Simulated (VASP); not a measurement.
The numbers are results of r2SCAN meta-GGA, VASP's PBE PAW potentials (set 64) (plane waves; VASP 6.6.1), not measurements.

VASP ran on this input.

POSCAR:
```
SiSe2
1
   -3.3543932080     4.7435908302     2.9374236134
    3.3543932080    -4.7435908302     2.9374236134
    3.3543932080     4.7435908302    -2.9374236134
Si Se
2 4
Direct
  0.7500000000   0.7500000000   0.0000000000
  0.2500000000   0.2500000000   0.0000000000
  0.3728155872   0.6904533401   0.0632689273
  0.6271844128   0.3095466599   0.9367310727
  0.1271844128   0.1904533401   0.3176377529
  0.8728155872   0.8095466599   0.6823622471
```

INCAR:
```
SYSTEM  =  SiSe2
PREC  =  Accurate; ENCUT  =  400; LREAL  =  .False.
LASPH  =  .True.
EDIFF  =  1E-6; NELM  =  100; ALGO  =  Normal
LMAXMIX  =  4; LMIXTAU  =  .True.
ISMEAR  =  0; SIGMA  =  0.05
METAGGA  =  R2SCAN
IBRION  =  2; NSW  =  60; ISIF  =  3
EDIFFG  =  -0.02
LWAVE  =  .False.; LCHARG  =  .False.
```

File KPOINTS:
```
Automatic mesh
0
Gamma
5 5 5
0 0 0
```

POTCAR, in this order: Si Se (PBE.64 set). Program: vasp_std.

Output

**OSZICAR**
```
       N       E                     dE             d eps       ncg     rms          rms(c)
DAV:   1     0.956868769597E+02    0.95687E+02   -0.11002E+04  1080   0.108E+03
DAV:   2    -0.705948527533E+02   -0.16628E+03   -0.16000E+03  1488   0.190E+02
DAV:   3    -0.833935369100E+02   -0.12799E+02   -0.12696E+02  1296   0.606E+01
DAV:   4    -0.836438621668E+02   -0.25033E+00   -0.24941E+00  1388   0.933E+00
DAV:   5    -0.836495239142E+02   -0.56617E-02   -0.56581E-02  1304   0.132E+00    0.105E+01
DAV:   6    -0.797944255203E+02    0.38551E+01   -0.15984E+00  1264   0.738E+00    0.734E+00
DAV:   7    -0.758775819005E+02    0.39168E+01   -0.12322E+00  1212   0.676E+00    0.121E+00
DAV:   8    -0.778712109864E+02   -0.19936E+01   -0.11419E+00  1104   0.711E+00    0.451E-01
DAV:   9    -0.775281170372E+02    0.34309E+00   -0.18953E-01  1120   0.374E+00    0.308E-01
DAV:  10    -0.778966665670E+02   -0.36855E+00   -0.15778E-01  1096   0.357E+00    0.157E-01
DAV:  11    -0.778564851000E+02    0.40181E-01   -0.26027E-02  1192   0.162E+00    0.667E-02
DAV:  12    -0.778562204640E+02    0.26464E-03   -0.18393E-03  1252   0.397E-01    0.521E-02
DAV:  13    -0.778576101376E+02   -0.13897E-02   -0.21606E-03  1184   0.425E-01    0.433E-02
DAV:  14    -0.778581316143E+02   -0.52148E-03   -0.38761E-04  1200   0.189E-01    0.181E-02
DAV:  15    -0.778580596812E+02    0.71933E-04   -0.11768E-04  1224   0.107E-01    0.113E-02
DAV:  16    -0.778581428625E+02   -0.83181E-04   -0.14476E-04  1140   0.123E-01    0.432E-03
DAV:  17    -0.778581750402E+02   -0.32178E-04   -0.11799E-05  1288   0.312E-02    0.311E-03
DAV:  18    -0.778581655202E+02    0.95199E-05   -0.52692E-06  1180   0.244E-02    0.238E-03
DAV:  19    -0.778581784738E+02   -0.12954E-04   -0.70376E-06  1152   0.281E-02    0.629E-04
DAV:  20    -0.778581784754E+02   -0.15573E-08   -0.16195E-07   668   0.372E-03
   1 F= -.77858178E+02 E0= -.77858178E+02  d E =-.778582E+02
       N       E                     dE             d eps       ncg     rms          rms(c)
DAV:   1    -0.778634851721E+02   -0.53067E-02   -0.41562E-01  1200   0.365E+00    0.636E-01
DAV:   2    -0.778605195434E+02    0.29656E-02   -0.20728E-02  1264   0.851E-01    0.303E-01
DAV:   3    -0.778585955385E+02    0.19240E-02   -0.80232E-03  1212   0.500E-01    0.967E-02
DAV:   4    -0.778588109125E+02   -0.21537E-03   -0.64512E-04  1196   0.219E-01    0.770E-02
DAV:   5    -0.778586407259E+02    0.17019E-03   -0.52519E-04  1164   0.190E-01    0.328E-02
DAV:   6    -0.778587449095E+02   -0.10418E-03   -0.55203E-04  1108   0.212E-01    0.124E-02
DAV:   7    -0.778588842046E+02   -0.13930E-03   -0.10361E-04  1128   0.956E-02    0.719E-03
DAV:   8    -0.778588744020E+02    0.98026E-05   -0.15576E-05  1224   0.357E-02    0.211E-03
DAV:   9    -0.778588881329E+02   -0.13731E-04   -0.78682E-06  1132   0.290E-02    0.101E-03
DAV:  10    -0.778588878870E+02    0.24584E-06   -0.47412E-07   692   0.590E-03
   2 F= -.77858888E+02 E0= -.77858888E+02  d E =-.709412E-03
       N       E                     dE             d eps       ncg     rms          rms(c)
DAV:   1    -0.778623310411E+02   -0.34429E-02   -0.88995E-02  1196   0.168E+00    0.290E-01
DAV:   2    -0.778617321929E+02    0.59885E-03   -0.45358E-03  1260   0.396E-01    0.142E-01
DAV:   3    -0.778612865539E+02    0.44564E-03   -0.17862E-03  1212   0.235E-01    0.432E-02
DAV:   4    -0.778613350809E+02   -0.48527E-04   -0.13951E-04  1192   0.101E-01    0.351E-02
DAV:   5    -0.778612806561E+02    0.54425E-04   -0.10915E-04  1148   0.877E-02    0.154E-02
DAV:   6    -0.778613068665E+02   -0.26210E-04   -0.11780E-04  1112   0.979E-02    0.577E-03
DAV:   7    -0.778613327684E+02   -0.25902E-04   -0.18092E-05  1136   0.395E-02    0.360E-03
DAV:   8    -0.778613313028E+02    0.14656E-05   -0.35568E-06  1204   0.160E-02    0.972E-04
DAV:   9    -0.778613330400E+02   -0.17372E-05   -0.18302E-06   708   0.140E-02    0.494E-04
DAV:  10    -0.778613333060E+02   -0.26601E-06   -0.21341E-07   608   0.353E-03
   3 F= -.77861333E+02 E0= -.77861333E+02  d E =-.315483E-02
       N       E                     dE             d eps       ncg     rms          rms(c)
DAV:   1    -0.778624947226E+02   -0.11617E-02   -0.41048E-02  1184   0.107E+00    0.121E-01
DAV:   2    -0.778621800272E+02    0.31470E-03   -0.13639E-03  1348   0.234E-01    0.621E-02
DAV:   3    -0.778621002377E+02    0.79789E-04   -0.48306E-04  1344   0.134E-01    0.250E-02
DAV:   4    -0.778621143830E+02   -0.14145E-04   -0.15949E-04  1164   0.104E-01    0.145E-02
DAV:   5    -0.778621056445E+02    0.87385E-05   -0.11034E-04  1136   0.938E-02    0.575E-03
DAV:   6    -0.778621246755E+02   -0.19031E-04   -0.72673E-05  1116   0.761E-02    0.417E-03
DAV:   7    -0.778621341859E+02   -0.95105E-05   -0.11540E-05  1216   0.310E-02    0.128E-03
DAV:   8    -0.778621343909E+02   -0.20491E-06   -0.16192E-06   756   0.113E-02
   4 F= -.77862134E+02 E0= -.77862134E+02  d E =-.801085E-03
```

**OUTCAR**
```
------------------------ aborting loop because EDIFF is reached ----------------------------------------
  FORCE on cell =-STRESS in cart. coord.  units (eV):
  Direction    XX          YY          ZZ          XY          YZ          ZX
  --------------------------------------------------------------------------------------
  Total       -0.0630446      0.0348619      0.1099707     -0.0000000      0.0000000      0.0000000
  in kB       -0.5429744      0.3002495      0.9471270     -0.0000000      0.0000000      0.0000000
  external PRESSURE =       0.2348007 kB  Pullay stress =       0.0000000 kB
  volume of cell :      186.03
      direct lattice vectors                 reciprocal lattice vectors
    -3.339328097  4.731588907  2.943425735     0.000000000  0.105672748  0.169870092
     3.339328097 -4.731588907  2.943425735     0.149730720  0.000000000  0.169870092
     3.339328097  4.731588907 -2.943425735     0.149730720  0.105672748  0.000000000
 POSITION                                       TOTAL-FORCE (eV/Angst)
 -----------------------------------------------------------------------------------
      3.33933      4.73159      1.47171         0.000000     -0.000000      0.000000
      3.33933      4.73159     -1.47171         0.000000     -0.000000      0.000000
      1.26910     -1.19951      2.94343         0.015098      0.007132      0.000000
      2.07023      5.93110     -0.00000        -0.015098     -0.007132     -0.000000
      1.26910      1.19951     -0.00000         0.015098     -0.007132     -0.000000
      2.07023      3.53208      2.94343        -0.015098      0.007132     -0.000000
 -----------------------------------------------------------------------------------
    total drift:                               -0.000000     -0.000000      0.000000
  FREE ENERGIE OF THE ION-ELECTRON SYSTEM (eV)
  ---------------------------------------------------
  free  energy   TOTEN  =       -77.8621343909 eV

  energy  without entropy=      -77.8621343909  energy(sigma->0) =      -77.86213439

 reached required accuracy - stopping structural energy minimisation
```
(Selected blocks of OUTCAR.)

### CONTCAR
```
SiSe2
   1.00000000000000
    -3.3393280971208381    4.7315889073075850    2.9434257354417821
     3.3393280971208381   -4.7315889073075850    2.9434257354417821
     3.3393280971208381    4.7315889073075850   -2.9434257354417821
  Si              Se
     2     4
Direct
     0.7500000000000000    0.7500000000000000    1.0000000000000000
     0.2500000000000000    0.2500000000000000    1.0000000000000000
     0.3732445628528711    0.6900230768954506    0.0632676397483217
     0.6267554371471289    0.3099769231045493    0.9367323602516783
     0.1267554371471289    0.1900230768954506    0.3167785140425796
     0.8732445628528711    0.8099769231045494    0.6832214859574204
```

The structure comes from a computed database's SiSe2 entry (Ibam); how it stands against other phases isn't given here. This run relaxes it. Symmetry was kept, so distortions that lower it aren't found. The start is the result of an earlier pass.
